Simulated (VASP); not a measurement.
Zr2SnSb3, 6 atoms in the cell. The typed cell holds 6 atoms: a = 4.184 Å, b = 4.142 Å, c = 8.857 Å, α = 94.40°, β = 86.15°, γ = 91.52°. The cell was built by a generator and needn't be a form met in nature.

- Program: VASP 6.6.1
- Task: single point
- Functional: PBEsol
- Potentials or basis: VASP PAW PBE potentials, release 64 (Sn_d, Zr_sv, Sb)
- Cutoff: 520 eV
- k mesh: 4 × 4 × 2, shifted
- Occupations: fermi-dirac, width 0.0561 eV
- Spin: no spin polarisation
- Dipole correction: no
- Further INCAR settings: ALGO = Normal; EDIFF = 1e-06; NBANDS = 36

Potentials or basis: VASP PAW PBE potentials, release 64 (Sn_d, Zr_sv, Sb).

Run with:

```sh
$ cat potpaw_PBE.64/Sn_d/POTCAR potpaw_PBE.64/Zr_sv/POTCAR potpaw_PBE.64/Sb/POTCAR > POTCAR
$ mpirun -np 1 vasp_std > vasp.out
```

Hardware: 1 thread of Intel(R) Xeon(R) Platinum 8375C CPU @ 2.90GHz (Ice Lake), with other jobs on the host.

Q: How long does it take, and how much memory?

A: Run time: 67 s on 1 thread of Intel(R) Xeon(R) Platinum 8375C CPU @ 2.90GHz (Ice Lake), on a shared host, peak memory 0.3 GiB. Counts: scf iterations 14, k points 16.
